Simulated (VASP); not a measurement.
Here is the system:

Space group Fm-3m (No. 225); a = b = c = 4.776 Å, α = β = γ = 90.00°

```json
[
 {"atom": "Ca", "site": "4a", "symmetry": "m-3m", "x": "0.0000", "y": "0.0000", "z": "0.0000"},
 {"atom": "O", "site": "4b", "symmetry": "m-3m", "x": "0.5000", "y": "0.5000", "z": "0.5000"}
]
```
(The calculation used a cell of 2 atoms; values per cell refer to that cell.)

Calculation: PBEsol GGA, VASP's PBE PAW potentials (set 64) (plane waves; VASP). Numerical set-up: 600 eV cut-off, 10×10×10 Γ-centred mesh, Gaussian smearing of 0.050 eV, potentials Ca_sv O.

Each relaxation starts from this cell; other phases were not tried.

Q: The cell is relaxed at 2 GPa. What happens?

A: The volume per atom goes from 13.62 to 13.38 Å³ (-1.7 %), and the cell becomes a = b = c = 4.748 Å, α = β = γ = 90.00°, space group Fm-3m. The gap on the mesh goes from 3.53 to 3.52 eV.

Q: The cell is relaxed at 10 GPa. What happens?

A: The volume per atom goes from 13.62 to 12.65 Å³ (-7.1 %), and the cell becomes a = b = c = 4.660 Å, α = β = γ = 90.00°, space group Fm-3m. The gap on the mesh goes from 3.53 to 3.47 eV.

Failed runs are left out, and for metals the shear rows, which the mesh's noise covers.

The compound is CaO in the rock salt structure.
